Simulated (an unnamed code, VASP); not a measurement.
## VSi64 in two plane-wave programs

One calculation is typed for both programs; each brings its own data sets and cutoff. How far apart do they land? The structure shown is the end of the VASP relaxation below.

Main program and level: unnamed code; plane waves, with VASP 6.6.1 beside it; single point at PBEsol.

### 1. The starting structure

The cell holds 65 atoms: 64 Si and 1 V. Its edges and angles: a = 10.877 Å, b = 10.877 Å, c = 10.877 Å, α = 90.0°, β = 90.0°, γ = 90.0°. It derives from Si. Nearest the centre at fractional (0.250, 0.250, 0.250): V65 at 0.01 Å, Si36 at 2.44 Å, Si37 at 2.45 Å, Si48 at 2.45 Å, Si40 at 2.46 Å, Si16 at 2.73 Å, Si5 at 2.73 Å, Si8 at 2.74 Å. The cell carries charge +2.

### 2. VASP: relaxation, PBEsol

This run makes the geometry at which the two programs are then compared.

Lines of VASP's logs that name or quote its potential files are left out.

Input file INCAR:

```
SYSTEM = VSi64
PREC = Normal
ENCUT = 300
EDIFF = 1E-05
NELM = 120
ISMEAR = 0
SIGMA = 0.05
LREAL = Auto
ALGO = Fast
GGA = PS
NELECT = 259
NBANDS = 176
ISPIN = 2
MAGMOM = 0 0 0 0 0 0 0 0 0 0 0 0 0 0 0 0 0 0 0 0 0 0 0 0 0 0 0 0 0 0 0 0 0 0 0 0.6 0.6 0 0 0 0 0 0 0 0 0 0 0.6 0 0 0 0 0 0 0 0 0 0 0 0 0 0 0 0 0.6
LASPH = .TRUE.
LMAXMIX = 4
LORBIT = 11
LWAVE = True
LCHARG = .FALSE.
KPAR = 4
NCORE = 2
IBRION = 2
NSW = 50
ISIF = 2
EDIFFG = -0.03
POTIM = 0.4
MAXMIX = 40
ISYM = 0
```

Input file POSCAR:

```
VSi64
1.0
   10.8774530944      0.0000000000      0.0000000000
    0.0000000000     10.8774530944      0.0000000000
    0.0000000000      0.0000000000     10.8774530944
Si V
64 1
Direct
    0.5000000000      0.0000000000      0.0000000000
    0.7500000000      0.2500000000      0.0000000000
    0.7500000000      0.0000000000      0.2500000000
    0.0000000000      0.0000000000      0.0000000000
    0.2490931000      0.2478152600      0.0012547700
    0.5000000000      0.5000000000      0.0000000000
    0.7500000000      0.7500000000      0.0000000000
    0.2505186000      0.0009117100      0.2511321700
    0.4972123300      0.2521600100      0.2556723800
    0.7500000000      0.5000000000      0.2500000000
    0.5000000000      0.0000000000      0.5000000000
    0.7500000000      0.2500000000      0.5000000000
    0.7500000000      0.0000000000      0.7500000000
    0.0000000000      0.5000000000      0.0000000000
    0.2500000000      0.7500000000      0.0000000000
    0.0026732500      0.2493518600      0.2536525500
    0.2448355700      0.5031124700      0.2528541600
    0.5000000000      0.7500000000      0.2500000000
    0.0000000000      0.0000000000      0.5000000000
    0.2507555000      0.2492267100      0.4978734400
    0.5000000000      0.5000000000      0.5000000000
    0.7500000000      0.7500000000      0.5000000000
    0.2500000000      0.0000000000      0.7500000000
    0.5000000000      0.2500000000      0.7500000000
    0.7500000000      0.5000000000      0.7500000000
    0.0000000000      0.7500000000      0.2500000000
    0.0000000000      0.5000000000      0.5000000000
    0.2500000000      0.7500000000      0.5000000000
    0.0000000000      0.2500000000      0.7500000000
    0.2500000000      0.5000000000      0.7500000000
    0.5000000000      0.7500000000      0.7500000000
    0.0000000000      0.7500000000      0.7500000000
    0.6250000000      0.1250000000      0.1250000000
    0.8750000000      0.3750000000      0.1250000000
    0.8750000000      0.1250000000      0.3750000000
    0.1317773300      0.1258789200      0.1237414300
    0.3801619700      0.3721117700      0.1276710600
    0.6250000000      0.6250000000      0.1250000000
    0.8750000000      0.8750000000      0.1250000000
    0.3796290800      0.1271108500      0.3751263400
    0.6250000000      0.3750000000      0.3750000000
    0.8750000000      0.6250000000      0.3750000000
    0.6250000000      0.1250000000      0.6250000000
    0.8750000000      0.3750000000      0.6250000000
    0.8750000000      0.1250000000      0.8750000000
    0.1250000000      0.6250000000      0.1250000000
    0.3750000000      0.8750000000      0.1250000000
    0.1255562800      0.3739407800      0.3759743700
    0.3750000000      0.6250000000      0.3750000000
    0.6250000000      0.8750000000      0.3750000000
    0.1250000000      0.1250000000      0.6250000000
    0.3750000000      0.3750000000      0.6250000000
    0.6250000000      0.6250000000      0.6250000000
    0.8750000000      0.8750000000      0.6250000000
    0.3750000000      0.1250000000      0.8750000000
    0.6250000000      0.3750000000      0.8750000000
    0.8750000000      0.6250000000      0.8750000000
    0.1250000000      0.8750000000      0.3750000000
    0.1250000000      0.6250000000      0.6250000000
    0.3750000000      0.8750000000      0.6250000000
    0.1250000000      0.3750000000      0.8750000000
    0.3750000000      0.6250000000      0.8750000000
    0.6250000000      0.8750000000      0.8750000000
    0.1250000000      0.8750000000      0.8750000000
    0.2495064500      0.2480412300      0.2515605700
```

Input file KPOINTS:

```
Automatic mesh
0
Gamma
2 2 2
0 0 0
```

Potentials, in the order of the species: Si and V (PBE family, release 64).

On the command line:

```console
$ mpirun -np 8 vasp_std
```

Numbers of over 12 decimals in the logs are rounded to 6 here.

Output:

```text
[banner, memory and clock lines left out]
running    8 mpi-ranks, on    1 nodes
[...]
|                                                                             |
|               ----> ADVICE to this user running VASP <----                  |
|                                                                             |
|     You enforced a specific xc type in the INCAR file but a different       |
|     [... a line on the potential file left out ...]
|     I HOPE YOU KNOW WHAT YOU ARE DOING!                                     |
|                                                                             |

 LDA part: xc-table for (Slater+PW92), standard interpolation
 POSCAR, INCAR and KPOINTS ok, starting setup
[...]
entering main loop
       N       E                     dE             d eps       ncg     rms          rms(c)
DAV:   1     0.474182370370E+03    0.47418E+03   -0.69277E+04  5632   0.785E+02
DAV:   2    -0.335967041777E+03   -0.81015E+03   -0.76109E+03  6520   0.153E+02
[...]
RMM:  19    -0.387400404333E+03    0.36169E-04   -0.20383E-04  5958   0.411E-02    0.230E-02
RMM:  20    -0.387400406348E+03   -0.20159E-05   -0.84303E-05  4885   0.183E-02
   1 F= -.38740041E+03 E0= -.38739691E+03  d E =-.387400E+03  mag=    -2.2565
[... from here on, the cycles between the ionic steps are left out ...]
   2 F= -.38782941E+03 E0= -.38782595E+03  d E =-.429003E+00  mag=    -2.3435
   3 F= -.38784804E+03 E0= -.38784418E+03  d E =-.447637E+00  mag=    -2.3894
   4 F= -.38791559E+03 E0= -.38791112E+03  d E =-.675482E-01  mag=    -2.4395
   5 F= -.38793857E+03 E0= -.38793360E+03  d E =-.905264E-01  mag=    -2.4903
   6 F= -.38795958E+03 E0= -.38795440E+03  d E =-.210130E-01  mag=    -2.5461
   7 F= -.38796296E+03 E0= -.38795769E+03  d E =-.243931E-01  mag=    -2.5786
   8 F= -.38796682E+03 E0= -.38796153E+03  d E =-.385698E-02  mag=    -2.5923
   9 F= -.38796715E+03 E0= -.38796186E+03  d E =-.419175E-02  mag=    -2.5961
  10 F= -.38796813E+03 E0= -.38796283E+03  d E =-.974253E-03  mag=    -2.5958
 trial-energy change:   -0.000974  1 .order   -0.000955   -0.001405   -0.000506
 step:   2.3782(harm=  2.3782)  dis= 0.00316  next Energy=  -387.968252 (dE=-0.110E-02)
 reached required accuracy - stopping structural energy minimisation
 writing wavefunctions
```

Parts of OUTCAR (step 2):

```text
  FREE ENERGIE OF THE ION-ELECTRON SYSTEM (eV)
  ---------------------------------------------------
  free  energy   TOTEN  =      -387.9681289809 eV

  energy  without entropy=     -387.9575399601  energy(sigma->0) =     -387.96283447

 reached required accuracy - stopping structural energy minimisation

 magnetization (x)
# of ion       s       p       d       tot
------------------------------------------
    1        0.000  -0.000   0.000  -0.000
    2       -0.000  -0.002   0.000  -0.002
    3       -0.000  -0.002   0.000  -0.002
    4       -0.002  -0.007   0.000  -0.009
    5       -0.000  -0.019   0.000  -0.020
    6       -0.002  -0.007   0.000  -0.009
    7       -0.001  -0.002   0.000  -0.003
    8       -0.000  -0.019   0.000  -0.020
    9       -0.000  -0.019   0.000  -0.020
   10       -0.000  -0.002   0.000  -0.002
   11       -0.002  -0.007   0.000  -0.009
   12       -0.000  -0.002   0.000  -0.002
   13       -0.001  -0.002   0.000  -0.003
[...]
--------------------------------------------------
tot         -0.032  -0.181  -1.704  -1.917

[... 1 further part left out ...]
```

The magnetic state follows from one typed start and may not be the lowest. The cell is charged against a uniform background. The PAW data sets were made with PBE, which is usual practice but a small mismatch for other functionals. The data set V keeps the semicore shell frozen, which is cheaper and a little less accurate.

[end of part 1 of 2]

[Lines on the potential files, build, host, timing and source positions are cut from VASP's logs without a mark.]

[Logs are printed without paths, hosts, clocks, repeated set-up lines and the standing remarks that a program may print on its own settings, such as how far it seeks lower states.]

[Hosts, paths, dates, database ids (printed as entryN), source tags and the programs' standing remarks are cut or masked in the printed files.]
